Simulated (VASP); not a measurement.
# HoS4 (P6/mmm) in VASP: further runs

The runs below take HoS4 through relaxation of cell and atoms, single point, with PBE.

Program: VASP 6.6.1. These are calculated values, not measurements. Logs are shortened: lines on timing, memory, paths and dates and some standing lists are left out, and cuts for length are marked.

### Step 1. The cell of the first run

The structure is hexagonal, space group P6/mmm (No. 191). The conventional cell has a = 5.958 Å, b = 5.958 Å, c = 4.346 Å, α = 90.00°, β = 90.00°, γ = 120.00°. Ho (site symmetry 6/mmm) has 2 S at 2.17 Å within 2.9 Å. S (site symmetry mmm) has 6 S at 2.98 Å and 4 Ho at 3.69 Å within 3.9 Å. S (site symmetry 6/mmm) has 2 Ho at 2.17 Å and 6 S at 2.98 Å within 3.0 Å.

The cell was generated, and may not be a known phase.

### Step 2. Relaxation of cell and atoms, PBE

Contents of INCAR:

```
SYSTEM = HoS4
PREC = Accurate
ENCUT = 500
EDIFF = 1E-7
ISMEAR = 0
SIGMA = 0.1
LREAL = .False.
LASPH = .True.
NELM = 200
ALGO = Normal
ISIF = 3
LWAVE = .False.
LCHARG = .False.
GGA = PE
IBRION = 2
NSW = 90
EDIFFG = -0.04
GGA_COMPAT = .False.
NELMIN = 4
LMAXMIX = 6
```

Contents of KPOINTS:

```
regular mesh
0
Gamma
  3 3 4
  0 0 0
```

Contents of POSCAR:

```
HoS4
1.0
    5.9577734700      0.0000000000      0.0000000000
   -2.9788867400      5.1595831800      0.0000000000
    0.0000000000      0.0000000000      4.3463999600
Ho S
1 4
Direct
    0.0000000000      0.0000000000      0.0000000000
    0.5000000000      0.0000000000      0.5000000000
    0.0000000000      0.5000000000      0.5000000000
    0.5000000000      0.5000000000      0.5000000000
    0.0000000000      0.0000000000      0.5000000000
```

Potentials or basis: VASP PAW PBE potentials, release 64 (Ho_3, S), 4f in core.

Command:

```console
$ cat potpaw_PBE.64/Ho_3/POTCAR potpaw_PBE.64/S/POTCAR > POTCAR
$ mpirun -np 1 vasp_std > vasp.out
```

OUTCAR:

```text
SYSTEM = HoS4
   PREC = Accurate
   ENCUT = 500
   EDIFF = 1E-7
   ISMEAR = 0
   LREAL = .False.
   LASPH = .True.
   NELM = 200
   ISIF = 3
   GGA = PE
   IBRION = 2
   NSW = 90
   EDIFFG = -0.04
   NELMIN = 4

 ion  position               nearest neighbor table
   1  0.000  0.000  0.000-   5 2.17   5 2.17
   2  0.500  0.000  0.500-
   3  0.000  0.500  0.500-
   4  0.500  0.500  0.500-
   5  0.000  0.000  0.500-   1 2.17   1 2.17

  LATTYP: Found a hexagonal cell.
 ALAT       =     5.9577734700
 C/A-ratio  =     0.7295342768

  Lattice vectors:

 A1 = (   5.9577734700,   0.0000000000,   0.0000000000)
 A2 = (  -2.9788867400,   5.1595831800,   0.0000000000)
 A3 = (   0.0000000000,   0.0000000000,   4.3463999600)

Analysis of symmetry for initial positions (statically):
=====================================================================
 Subroutine PRICEL returns:
 Original cell was already a primitive cell.

 Routine SETGRP: Setting up the symmetry group for a
 hexagonal supercell.

 Subroutine GETGRP returns: Found 24 space group operations
 (whereof 24 operations were pure point group operations)
 out of a pool of 24 trial point group operations.

The static configuration has the point symmetry D_6h.

Analysis of symmetry for dynamics (positions and initial velocities):
=====================================================================
 Subroutine PRICEL returns:
 Original cell was already a primitive cell.

 Routine SETGRP: Setting up the symmetry group for a
 hexagonal supercell.

 Subroutine GETGRP returns: Found 24 space group operations
 (whereof 24 operations were pure point group operations)
 out of a pool of 24 trial point group operations.

The dynamic configuration has the point symmetry D_6h.

 Subroutine INISYM returns: Found 24 space group operations
 (whereof 24 operations are pure point group operations),
 and found     1 'primitive' translations

----------------------------------------------------------------------------------------

                                     Primitive cell

  volume of cell :     133.6067

  direct lattice vectors                    reciprocal lattice vectors
     5.957773470  0.000000000  0.000000000     0.167847939  0.096907053  0.000000000
    -2.978886740  5.159583180  0.000000000     0.000000000  0.193814106  0.000000000
     0.000000000  0.000000000  4.346399960     0.000000000  0.000000000  0.230075467

  length of vectors
     5.957773470  5.957773477  4.346399960     0.193814106  0.193814106  0.230075467

  position of ions in fractional coordinates (direct lattice)
     0.000000000  0.000000000  0.000000000
     0.500000000  0.000000000  0.500000000
     0.000000000  0.500000000  0.500000000
     0.500000000  0.500000000  0.500000000
     0.000000000  0.000000000  0.500000000

  ion indices of the primitive-cell ions
   primitive index   ion index
                 1           1
                 2           2
                 3           3
                 4           4
                 5           5

----------------------------------------------------------------------------------------

 KPOINTS: regular mesh

Automatic generation of k-mesh.
 Grid dimensions read from file:
 generate k-points for:    3    3    4

 Generating k-lattice:

  Cartesian coordinates                     Fractional coordinates (reciprocal lattice)
     0.055949313  0.032302351  0.000000000     0.333333333  0.000000000  0.000000000
     0.000000000  0.064604702  0.000000000     0.000000000  0.333333333  0.000000000
     0.000000000  0.000000000  0.057518867     0.000000000  0.000000000  0.250000000

  Length of vectors
     0.064604702  0.064604702  0.057518867

  Shift w.r.t. Gamma in fractional coordinates (k-lattice)
     0.000000000  0.000000000  0.000000000

 Subroutine IBZKPT returns following result:
 ===========================================

 Found      9 irreducible k-points:

 Following reciprocal coordinates:
            Coordinates               Weight
  0.000000  0.000000  0.000000      1.000000
  0.333333  0.000000  0.000000      6.000000
  0.333333  0.333333  0.000000      2.000000
  0.000000  0.000000  0.250000      2.000000
  0.333333  0.000000  0.250000     12.000000
  0.333333  0.333333  0.250000      4.000000
  0.000000  0.000000  0.500000      1.000000
  0.333333  0.000000  0.500000      6.000000
  0.333333  0.333333  0.500000      2.000000
   k-points           NKPTS =      9   k-points in BZ     NKDIM =      9   number of bands    NBANDS=     20
   number of dos      NEDOS =    301   number of ions     NIONS =      5
   total plane-waves  NPLWV =  73728
   dimension x,y,z NGX =    48 NGY =   48 NGZ =   32
   dimension x,y,z NGXF=    96 NGYF=   96 NGZF=   64
   ions per type =               1   4
   NGX,Y,Z   is equivalent  to a cutoff of  13.39, 13.39, 12.24 a.u.
   NGXF,Y,Z  is equivalent  to a cutoff of  26.79, 26.79, 24.48 a.u.
 SYSTEM =  HoS4
   PREC   = accura    normal or accurate (medium, high low for compatibility)
   ISTART =      0    job   : 0-new  1-cont  2-samecut
   ICHARG =      2    charge: 1-file 2-atom 10-const
   ISPIN  =      1    spin polarized calculation?
   LNONCOLLINEAR =      F non collinear calculations
   LSORBIT =      F    spin-orbit coupling
   LASPH  =      T    aspherical Exc in radial PAW
   ENCUT  =  500.0 eV  36.75 Ry    6.06 a.u.  10.86 10.86  7.92*2*pi/ulx,y,z
   NELM   =    200;   NELMIN=  4; NELMDL= -5     # of ELM steps
   EDIFF  = 0.1E-06   stopping-criterion for ELM
   LREAL  =      F    real-space projection
   EDIFFG = -.4E-01   stopping-criterion for IOM
   NSW    =     90    number of steps for IOM
   IBRION =      2    ionic relax: 0-MD 1-quasi-New 2-CG
   NFREE  =      1    steps in history (QN), initial steepest desc. (CG)
   ISIF   =      3    stress and relaxation
   ISYM   =      2    0-nonsym 1-usesym 2-fastsym
   POTIM  = 0.5000    time-step for ionic-motion
   TEBEG  =    0.0;   TEEND  =   0.0 temperature during run
   PSTRESS=    0.0 pullay stress
   NELECT =      33.0000    total number of electrons
   NUPDOWN=      -1.0000    fix difference up-down
   EMIN   =  10.00;   EMAX   =-10.00  energy-range for DOS
   EFERMI =   0.00;   METHOD = LEGACY
   ISMEAR =     0;   SIGMA  =   0.10  broadening in eV -4-tet -1-fermi 0-gaus
   EFERMI_NEDOS =   21; number of points for ismear=-14 and -15
   IALGO  =     38    algorithm
   IMIX   =      4    mixing-type and parameters
     AMIX     =   0.40;   BMIX     =  1.00
     AMIX_MAG =   1.60;   BMIX_MAG =  1.00
  volume/ion in A,a.u.               =      26.72       180.32
  Fermi-wavevector in a.u.,A,eV,Ry     =   1.027157  1.941045 14.354839  1.055051
  Thomas-Fermi vector in A             =   2.161087
   LORBIT       =      0    0 simple, 1 ext, 2 COOP (PROOUT), +10 PAW based schemes
   GGA     = PE    functional components
   LHFCALC =     F    Hartree Fock is set to
   AEXX    =    0.0000 exact exchange contribution
   IVDW    =     0    specifies the selected vdW correction
   LEPSILON=     F    determine dielectric tensor
   LRPA    =     F    only Hartree local field effects (RPA)
 conjugate gradient relaxation of ions
 non-spin polarized calculation
 Gauss-broadening in eV      SIGMA  =   0.10
  energy-cutoff  :      500.00
  volume of cell :      133.61
 maximum number of plane-waves:      3411
 NGX is ok and might be reduce to    48
   NGX = 21   NGY = 21   NGZ = 15

--------------------------------------- Ionic step        1  -------------------------------------------

 number of electron      32.9999993 magnetization

 Free energy of the ion-electron system (eV)
  ---------------------------------------------------
  ext. energy  EPLUGINS =         0.00000000
  ---------------------------------------------------
  free energy    TOTEN  =       -16.93248879 eV

  energy without entropy =      -16.89361435  energy(sigma->0) =      -16.91305157

------------------------ aborting loop because EDIFF is reached ----------------------------------------

  FORCE on cell =-STRESS in cart. coord.  units (eV):
  Direction    XX          YY          ZZ          XY          YZ          ZX
  --------------------------------------------------------------------------------------
  -------------------------------------------------------------------------------------
  Total       -7.2092248     -7.2092249     29.7845333      0.0000000     -0.0000000      0.0000000
  in kB      -86.4511670    -86.4511672    357.1684505      0.0000001     -0.0000000      0.0000000
  external PRESSURE =      61.4220388 kB  Pullay stress =       0.0000000 kB

 VOLUME and BASIS-vectors are now :
 -----------------------------------------------------------------------------
  energy-cutoff  :      500.00
  volume of cell :      133.61
      direct lattice vectors                 reciprocal lattice vectors
     5.957773470  0.000000000  0.000000000     0.167847939  0.096907053  0.000000000
    -2.978886740  5.159583180  0.000000000     0.000000000  0.193814106  0.000000000
     0.000000000  0.000000000  4.346399960     0.000000000  0.000000000  0.230075467

 POSITION                                       TOTAL-FORCE (eV/Angst)
 -----------------------------------------------------------------------------------
      0.00000      0.00000      0.00000         0.000000      0.000000      0.000000
      2.97889      0.00000      2.17320        -0.000000      0.000000      0.000000
     -1.48944      2.57979      2.17320        -0.000000      0.000000      0.000000
      1.48944      2.57979      2.17320        -0.000000      0.000000      0.000000
      0.00000      0.00000      2.17320         0.000000      0.000000      0.000000
 -----------------------------------------------------------------------------------
    total drift:                                0.000000      0.000000     -0.000000

  FREE ENERGIE OF THE ION-ELECTRON SYSTEM (eV)
  ---------------------------------------------------
  free  energy   TOTEN  =       -16.9324887864 eV
[... 221 lines left out ...]
 POSITION                                       TOTAL-FORCE (eV/Angst)
 -----------------------------------------------------------------------------------
      0.00000      0.00000      0.00000         0.000000     -0.000000      0.000000
      2.70127      0.00000      2.47471         0.000000      0.000000      0.000000
     -1.35063      2.33936      2.47471         0.000000     -0.000000      0.000000
      1.35063      2.33936      2.47471        -0.000000      0.000000      0.000000
     -0.00000     -0.00000      2.47471         0.000000     -0.000000      0.000000
 -----------------------------------------------------------------------------------
    total drift:                                0.000000     -0.000000     -0.000000

  FREE ENERGIE OF THE ION-ELECTRON SYSTEM (eV)
  ---------------------------------------------------
  free  energy   TOTEN  =       -19.5878929972 eV

  energy  without entropy=      -19.5679390197  energy(sigma->0) =      -19.57791601

--------------------------------------- Ionic step        8  -------------------------------------------

 number of electron      33.0000003 magnetization

 Free energy of the ion-electron system (eV)
  ---------------------------------------------------
  ext. energy  EPLUGINS =         0.00000000
  ---------------------------------------------------
  free energy    TOTEN  =       -19.58988295 eV

  energy without entropy =      -19.57012861  energy(sigma->0) =      -19.58000578

 E-fermi :   4.3686     XC(G=0):  -9.0351

 val. band max:        4.2068765717   @ k =   0.3333   0.0000   0.0000
 cond. band min:       4.4346764427   @ k =   0.3333   0.0000   0.2500
 fundamental gap:      0.2277998710
 Fermi energy:         4.3686206741

 k-point     1 :       0.0000    0.0000    0.0000
  band No.  band energies     occupation
      1     -21.6791      2.00000
      2     -21.6791      2.00000
      3     -21.5299      2.00000
      4     -11.8130      2.00000
      5      -8.2339      2.00000
      6      -7.4131      2.00000
[... 12 lines left out ...]
     19       4.9092      0.00000
     20       5.0686      0.00000

 k-point     2 :       0.3333    0.0000    0.0000
  band No.  band energies     occupation
      1     -21.6814      2.00000
      2     -21.6797      2.00000
      3     -21.5296      2.00000
      4     -11.2074      2.00000
      5      -9.3745      2.00000
      6      -8.0360      2.00000
[... 186 lines left out ...]
 VOLUME and BASIS-vectors are now :
 -----------------------------------------------------------------------------
  energy-cutoff  :      500.00
  volume of cell :      123.81
      direct lattice vectors                 reciprocal lattice vectors
     5.376184408  0.000000001  0.000000000     0.186005524  0.107390340  0.000000000
    -2.688092208  4.655912276  0.000000000    -0.000000000  0.214780679  0.000000000
    -0.000000000 -0.000000000  4.946224090     0.000000000 -0.000000000  0.202174423

 POSITION                                       TOTAL-FORCE (eV/Angst)
 -----------------------------------------------------------------------------------
     -2.68809      4.65591      0.00000         0.000000     -0.000000      0.000000
      2.68809      0.00000      2.47311         0.000000      0.000000      0.000000
     -1.34405      2.32796      2.47311         0.000000     -0.000000      0.000000
      1.34405      2.32796      2.47311         0.000000      0.000000      0.000000
     -2.68809      4.65591      2.47311        -0.000000     -0.000000      0.000000
 -----------------------------------------------------------------------------------
    total drift:                               -0.000000      0.000000     -0.000000

  FREE ENERGIE OF THE ION-ELECTRON SYSTEM (eV)
  ---------------------------------------------------
  free  energy   TOTEN  =       -19.5898829502 eV

  energy  without entropy=      -19.5701286126  energy(sigma->0) =      -19.58000578

 reached required accuracy - stopping structural energy minimisation
```

Run time: 4.1 min. Hardware: 1 thread of AMD EPYC 9R14 (Zen 4), shared host; peak memory 0.24 GiB.

What came out:

* Free energy: -19.5899 eV
* Relaxed volume: 24.76 Å³/atom
* Relaxed cell: a = 5.376 Å, b = 5.376 Å, c = 4.946 Å, α = 90.00°, β = 90.00°, γ = 120.00°
* Space group after relaxing (to 0.1 Å): P6/mmm (No. 191)
* Energy gained by relaxing: 531.5 meV/atom
* Ionic steps: 8
* Pressure after relaxing: 0.0 GPa
* Band gap on the k mesh: zero (an odd number of electrons rules out a gap without spin polarisation)

The path:
```csv
step,energy change (eV),largest force (eV/Å),pressure (GPa),volume (Å³)
1,0.0000,0.0000,6.14,133.61
2,-1.6078,0.0000,-7.39,148.91
3,-2.3056,0.0000,-5.14,143.32
4,-2.3123,0.0000,-4.81,142.85
5,-2.3118,0.0000,-4.62,142.60
6,-2.6322,0.0000,-1.51,128.76
7,-2.6554,0.0000,-0.42,125.11
8,-2.6574,0.0000,-0.03,123.81
```

Final structure:
```
Ho S
1.0
     5.37618    0.00000    0.00000
    -2.68809    4.65591    0.00000
     0.00000    0.00000    4.94622
Ho S
1 4
Direct
  0.00000 0.00000 0.00000
  0.50000 0.00000 0.50000
  0.00000 0.50000 0.50000
  0.50000 0.50000 0.50000
  0.00000 0.00000 0.50000
```

Caveat: the k points lie up to 0.45 Å⁻¹ apart in the final cell, too coarse for converged energies and pressures of a metal; spin-orbit coupling is left out, which moves the levels of the heavy elements; the 4f electrons are frozen in the core, so they carry no moment and show no levels; the run has no spin polarisation.

[end of part 1 of 2]

The gap in the log of VASP goes by the Fermi energy; the results here count the filled bands.